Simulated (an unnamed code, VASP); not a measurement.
# Cross-check of SnGe between VASP and the unnamed code, part 2 of 2

One calculation is typed for both programs; each brings its own data sets. How far apart do they land? The cell is generated by rule, not measured, and may not be a known phase. The cell is taken from a series of runs on this material, whose earlier steps may have relaxed, scaled, displaced or heated it; both programs get it as it stands.

VASP 6.6.1 and the unnamed code.

So far: Starting point; VASP: relaxation of cell and atoms, LDA, pair 1; the unnamed code: relaxation of cell and atoms, LDA, pair 1; Side by side.

## Step 5: VASP: relaxation of cell and atoms, LDA, pair 2

Level of this step: LDA; plane waves and PAW (Ge_d, Sn_d); invented cell (VASP).

The relaxed volume is the usual yardstick between codes: in a stiff, nearly cubic crystal its relative difference is about their pressure difference at one cell divided by the bulk modulus. This pair takes another cell of the material, with 6 atoms against 4 for the pair before.

Contents of INCAR:

```
SYSTEM = SnGe
PREC = Accurate
ENCUT = 500
EDIFF = 1E-07
NELM = 120
ISMEAR = 0
SIGMA = 0.02
LREAL = .FALSE.
ALGO = Normal
GGA = CA
NBANDS = 52
LORBIT = 11
LWAVE = .FALSE.
LCHARG = .FALSE.
ISIF = 3
IBRION = 2
NSW = 80
EDIFFG = -0.005
LASPH = .TRUE.
GGA_COMPAT = .FALSE.
NELMIN = 4
KPAR = 2
```

Contents of POSCAR:

```
SnGe
1.0
    4.2787290000     -0.0001930000     -0.0017090000
   -0.0001930000      4.2787290000     -0.0017090000
    2.1356470000      2.1356470000      9.1161460000
Ge Sn
3 3
Direct
    0.9888118342      0.9890275428      0.0222298028
    0.4168202100      0.9165131233      0.1666666667
    0.3443057905      0.3445214991      0.3111035306
    0.7614856828      0.2612393590      0.4772902756
    0.6664825081      0.6668505915      0.6666666666
    0.0720937406      0.5718476506      0.8560430577
```

Contents of KPOINTS:

```
Automatic mesh
0
Gamma
8 8 3
0 0 0
```

The projector-augmented-wave data sets are Ge_d and Sn_d (LDA family, release 64).

Launch:

```sh
> mpirun -np 2 vasp_std
```

Numbers of over 12 decimals in the logs are rounded to 6 here.

Output:

```text
[banner, memory and clock lines left out]
running    2 mpi-ranks, on    1 nodes
[...]
LDA part: xc-table for (Slater(with rela. corr.)+CA(PZ))
 , standard interpolation
 POSCAR, INCAR and KPOINTS ok, starting setup
[...]
entering main loop
       N       E                     dE             d eps       ncg     rms          rms(c)
DAV:   1     0.917447442706E+03    0.91745E+03   -0.39844E+04  6756   0.343E+03
DAV:   2     0.175210429368E+03   -0.74224E+03   -0.72016E+03  5928   0.892E+02
DAV:   3    -0.131231444983E+02   -0.18833E+03   -0.18517E+03  6188   0.267E+02
DAV:   4    -0.286246033434E+02   -0.15501E+02   -0.15378E+02  6912   0.861E+01
[...]
DAV:  12    -0.285981893283E+02    0.23405E-06   -0.72724E-06  8184   0.613E-02    0.398E-03
DAV:  13    -0.285981897073E+02   -0.37903E-06   -0.24623E-06  7124   0.136E-02    0.116E-03
DAV:  14    -0.285981897465E+02   -0.39165E-07   -0.77293E-07  4588   0.160E-02
   1 F= -.28598190E+02 E0= -.28598190E+02  d E =-.285982E+02
[...]
DAV:   4    -0.285982049973E+02    0.12007E-04   -0.30903E-05  6704   0.600E-02    0.823E-03
DAV:   5    -0.285982033828E+02    0.16145E-05   -0.31488E-06  7600   0.282E-02    0.326E-03
DAV:   6    -0.285982033665E+02    0.16287E-07   -0.22085E-07  4244   0.118E-02
   2 F= -.28598203E+02 E0= -.28598203E+02  d E =-.136201E-04
 trial-energy change:   -0.000014  1 .order   -0.000000   -0.000042    0.000041
 step:   0.7038(harm=  0.5058)  dis= 0.00002  next Energy=   -28.598209 (dE=-0.194E-04)
[...]
N       E                     dE             d eps       ncg     rms          rms(c)
DAV:   1    -0.285982879011E+02   -0.84518E-04   -0.14671E-03  7744   0.436E-01    0.511E-02
DAV:   2    -0.285982240535E+02    0.63848E-04   -0.10772E-04  7228   0.118E-01    0.243E-02
DAV:   3    -0.285982067288E+02    0.17325E-04   -0.43126E-05  7788   0.679E-02    0.547E-03
DAV:   4    -0.285982056741E+02    0.10547E-05   -0.26903E-06  6676   0.169E-02    0.244E-03
DAV:   5    -0.285982055257E+02    0.14839E-06   -0.19043E-07  4588   0.548E-03    0.924E-04
DAV:   6    -0.285982055260E+02   -0.30741E-09   -0.25332E-08  3264   0.292E-03
   3 F= -.28598206E+02 E0= -.28598206E+02  d E =-.157796E-04
[...]
reached required accuracy - stopping structural energy minimisation
```

OUTCAR, selected parts (step 5):

```text
  Total        0.0051038      0.0051038      0.0090337      0.0005743     -0.0000757     -0.0000757
  in kB        0.0489529      0.0489529      0.0866456      0.0055085     -0.0007262     -0.0007256
  external PRESSURE =       0.0615171 kB  Pullay stress =       0.0000000 kB

 POSITION                                       TOTAL-FORCE (eV/Angst)
 -----------------------------------------------------------------------------------
      4.27910      4.28004      0.19935        -0.000443     -0.000157      0.000114
      2.13973      4.27833      1.51747         0.000273     -0.000273     -0.000000
      2.13802      2.13896      2.83560         0.000157      0.000443     -0.000114
      4.27843      2.13744      4.35041        -0.000064     -0.000064     -0.000132
      4.27631      4.27789      6.07672         0.000013     -0.000013     -0.000000
      2.13707      4.27594      7.80475         0.000064      0.000064      0.000132
 -----------------------------------------------------------------------------------
    total drift:                                0.000732      0.000635      0.000106

  FREE ENERGIE OF THE ION-ELECTRON SYSTEM (eV)
  ---------------------------------------------------
  free  energy   TOTEN  =       -28.5982055260 eV

  energy  without entropy=      -28.5982055013  energy(sigma->0) =      -28.59820551

[... 1 part as in an earlier step ...]

[... 3 further parts left out ...]
[key lines of the parts left out:]
E-fermi :   5.1600
```

The run keeps the 2 symmetry operations of its start, so it cannot find a distortion of lower symmetry.

## Step 6: unnamed code: relaxation of cell and atoms, LDA, pair 2

The same cell, functional (in two slightly different forms), mesh and smearing now go to the unnamed code, which takes its cutoff from its data sets.

The cell is taken from a series of runs on this material, whose earlier steps may have relaxed, scaled, displaced or heated it; both programs get it as it stands.

Contents of input.yaml:

```yaml
crystal:
  lattice:
    - [4.2787289395, -0.0001932532, -0.0017091394]
    - [-0.0001932532, 4.2787289395, -0.0017091394]
    - [2.1356471993, 2.1356471993, 9.1161460301]
  atoms:
    - { symbol: Ge, position: [-0.0111882274, -0.0109725633, 0.0222298075] }
    - { symbol: Ge, position: [0.4168202302, 0.9165131031, 0.1666666667] }
    - { symbol: Ge, position: [0.3443058966, 0.3445215607, 0.3111035258] }
    - { symbol: Sn, position: [0.7614856001, 0.2612394663, 0.4772903068] }
    - { symbol: Sn, position: [0.6664826335, 0.6668506998, 0.6666666667] }
    - { symbol: Sn, position: [0.072093867, 0.5718477333, 0.8560430265] }
kpoints:
  mp_grid: { grid: [8, 8, 3] }
hamiltonian:
  xc: lda
  pseudopotentials: { kind: paw, paw: { folder: soft_1 }, xc_functional: pbe }
scf:
  occupations: { method: gaussian, width: 0.02 }
output:
  forces: true
  stress: true
  eigenvalues: true
relax:
  adjacent_minimum: "off"
  f_tol: 0.001
  max_steps: 60
  cell: { stress_tol: 0.01 }
```

Launch:

```sh
> dft run input.yaml --threads 8 --pin off --max-ram 20480MiB --backend cpu --events-out ev --progress --plain --runs-dir out
```

Output:

```text
[...]
Crystal: 6 atoms, lattice volume = 166.925 Å³
Basis set: ecut = 420 eV, 3223 PW (Γ)
Bands: 51, of which v1, the nominal top of the filled ones, is band 42 counted from 1 (41 counted from 0)
Symmetry: 2 space group operations
[...]
k-points: 57 of 192 (time reversal used)
[...]
- [-0.0001932532, 4.2787289395, -0.0017091394]
    - [2.1356471993, 2.1356471993, 9.1161460301]
  atoms:
    - { symbol: Ge, position: [-0.011188, -0.010973, 0.022230] }
    - { symbol: Ge, position: [0.416820, 0.916513, 0.166667] }
    - { symbol: Ge, position: [0.344306, 0.344522, 0.311104] }
    - { symbol: Sn, position: [0.761486, 0.261239, 0.477290] }
    - { symbol: Sn, position: [0.666483, 0.666851, 0.666667] }
    - { symbol: Sn, position: [0.072094, 0.571848, 0.856043] }
[key lines of the parts left out:]
SCF converged after 7 iterations
Free energy (F): -30285.500539 eV
Fermi energy:    7.933956 eV
P = ⅓ Tr σ = 0.0012 GPa (0.012 kbar)
```

The job ended after 19 s (8 threads of Arm Neoverse V1, shared host; peak memory 0.81 GiB).

## Step 7: Side by side

The two programs side by side:

```tsv
quantity	unnamed code	VASP	difference
volume (Å³)	166.93	167.04	-0.07 %
edge a after relaxation, in the typed setting (Å)	4.279	4.280	-0.02 %
edge c after relaxation, in the typed setting (Å)	9.603	9.606	-0.03 %
```

## Step 8: Results

```yaml
difference_in_volume_relaxation_of_cell_and_atoms_lda_pair_1: -0.057 %
difference_in_volume_relaxation_of_cell_and_atoms_lda_pair_2: -0.071 %
```

What this shows: The difference in volume is -0.071 % (relaxation of cell and atoms, LDA, pair 2), within the 1.2 % picked in this series as the mark of a large difference, as far as the stopping tolerances let one tell. Such differences can come from data sets, numerical settings and the points named under the comparisons, not from the functional's error against experiment.

[Lines on the potential files, build, host, timing and source positions are cut from VASP's logs without a mark.]

[Logs are printed without paths, hosts, clocks, repeated set-up lines and the standing remarks that a program may print on its own settings, such as how far it seeks lower states.]

[Hosts, paths, dates, database ids (printed as entryN), source tags and the programs' standing remarks are cut or masked in the printed files.]

[VASP runs that did not converge can be left out without a line of their own.]
